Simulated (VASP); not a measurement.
VASP ran on this input.

**KPOINTS**
```
Automatic mesh
0
Gamma
11 11 6
0 0 0
```

INCAR:
```
SYSTEM = Tc
PREC = Accurate
ENCUT = 400
EDIFF = 1E-6
NELM = 100
ALGO = Normal
LREAL = .FALSE.
LASPH = .TRUE.
ISMEAR = 0
SIGMA = 1.0
GGA = PE
LMAXMIX = 4
LWAVE = .FALSE.
LCHARG = .FALSE.
ISIF = 2
```

File POSCAR:
```
Tc
1
    1.3974000000    -2.4203680000     0.0000000000
    1.3974000000     2.4203680000     0.0000000000
    0.0000000000     0.0000000000     4.4778000000
Tc
2
Direct
  0.3333330000   0.6666670000   0.2500000000
  0.6666670000   0.3333330000   0.7500000000
```

POTCAR, in this order: Tc_pv (PBE.64 set). Program: vasp_std.

### Question
What happens when VASP runs on this input?

### Answer
There is a fault: SIGMA is far too large. The run ends without an error. Against the sound run, the energy per atom (σ→0) rises by 0.003 eV/atom; the pressure increases by 4.15 GPa.

standard output:
```
 POSCAR found type information on POSCAR Tc
 POSCAR found :  1 types and       2 ions
 Reading from existing POTCAR
 Reading from existing POTCAR
 LDA part: xc-table for (Slater+PW92), standard interpolation
 POSCAR, INCAR and KPOINTS ok, starting setup
 WAVECAR not read
 entering main loop
       N       E                     dE             d eps       ncg     rms          rms(c)
DAV:   1     0.275960769943E+03    0.27596E+03   -0.14757E+04  2248   0.131E+03
DAV:   2    -0.157148010357E+02   -0.29168E+03   -0.28872E+03  2454   0.410E+02
DAV:   3    -0.226126722121E+02   -0.68979E+01   -0.67489E+01  2493   0.741E+01
DAV:   4    -0.226776950723E+02   -0.65023E-01   -0.64744E-01  2456   0.719E+00
DAV:   5    -0.226783602479E+02   -0.66518E-03   -0.66497E-03  2504   0.663E-01    0.213E+01
DAV:   6    -0.213490224597E+02    0.13293E+01   -0.34644E+00  2326   0.180E+01    0.599E+00
DAV:   7    -0.212171425430E+02    0.13188E+00   -0.52602E-01  2521   0.624E+00    0.821E-01
DAV:   8    -0.212080665976E+02    0.90759E-02   -0.87398E-03  2239   0.101E+00    0.215E-01
DAV:   9    -0.212080551762E+02    0.11421E-04   -0.47143E-04  2591   0.183E-01    0.212E-02
DAV:  10    -0.212080560335E+02   -0.85730E-06   -0.22823E-05  2340   0.406E-02    0.128E-02
DAV:  11    -0.212080552858E+02    0.74776E-06   -0.30216E-06  2047   0.171E-02

 -----------------------------------------------------------------------------
|                                                                             |
|               ----> ADVICE to this user running VASP <----                  |
|                                                                             |
|     Your highest band is occupied at some k-points! Unless you are          |
|     performing a calculation for an insulator or semiconductor, without     |
|     unoccupied bands, you have included TOO FEW BANDS!! Please increase     |
|     the parameter NBANDS in file INCAR to ensure that the highest band      |
|     is unoccupied at all k-points. It is always recommended to include      |
|     a few unoccupied bands to accelerate the convergence of                 |
|     molecular-dynamics runs (even for insulators or semiconductors),        |
|     since the presence of unoccupied bands improves wavefunction            |
|     prediction and helps to suppress 'band-crossings'.                      |
|                                                                             |
 -----------------------------------------------------------------------------

   1 F= -.21208055E+02 E0= -.20633406E+02  d E =-.114930E+01
```

File OUTCAR:
```
------------------------ aborting loop because EDIFF is reached ----------------------------------------
  FORCE on cell =-STRESS in cart. coord.  units (eV):
  Direction    XX          YY          ZZ          XY          YZ          ZX
  --------------------------------------------------------------------------------------
  Total       -1.8365558     -1.8365561     -2.2573407      0.0000000      0.0000000      0.0000000
  in kB      -97.1444249    -97.1444411   -119.4017959      0.0000000      0.0000000      0.0000000
  external PRESSURE =    -104.5635540 kB  Pullay stress =       0.0000000 kB
  volume of cell :       30.29
      direct lattice vectors                 reciprocal lattice vectors
     1.397400000 -2.420368000  0.000000000     0.357807357 -0.206580156  0.000000000
     1.397400000  2.420368000  0.000000000     0.357807357  0.206580156  0.000000000
     0.000000000  0.000000000  4.477800000     0.000000000  0.000000000  0.223323954
 POSITION                                       TOTAL-FORCE (eV/Angst)
 -----------------------------------------------------------------------------------
      1.39740      0.80679      1.11945        -0.000000     -0.000000      0.000000
      1.39740     -0.80679      3.35835         0.000000      0.000000      0.000000
 -----------------------------------------------------------------------------------
    total drift:                               -0.000032      0.000643     -0.000041
  FREE ENERGIE OF THE ION-ELECTRON SYSTEM (eV)
  ---------------------------------------------------
  free  energy   TOTEN  =       -21.2080552858 eV

  energy  without entropy=      -20.0587558553  energy(sigma->0) =      -20.63340557
```
(Selected blocks of OUTCAR.)

To mend it, set ISMEAR = 1, set SIGMA = 0.1.

The mended run (PBE GGA, plane waves, VASP's PBE PAW potentials (set 64)) converges, and its OSZICAR ends with
```
   1 F= -.20638140E+02 E0= -.20638593E+02  d E =0.135819E-02
```

The compound is Tc in the hcp structure. The cell was not relaxed at this level. In the faulty run, VASP warned that the highest band is occupied. This comes from the wide smearing: the mended run has the same 17 bands and gives no such warning.
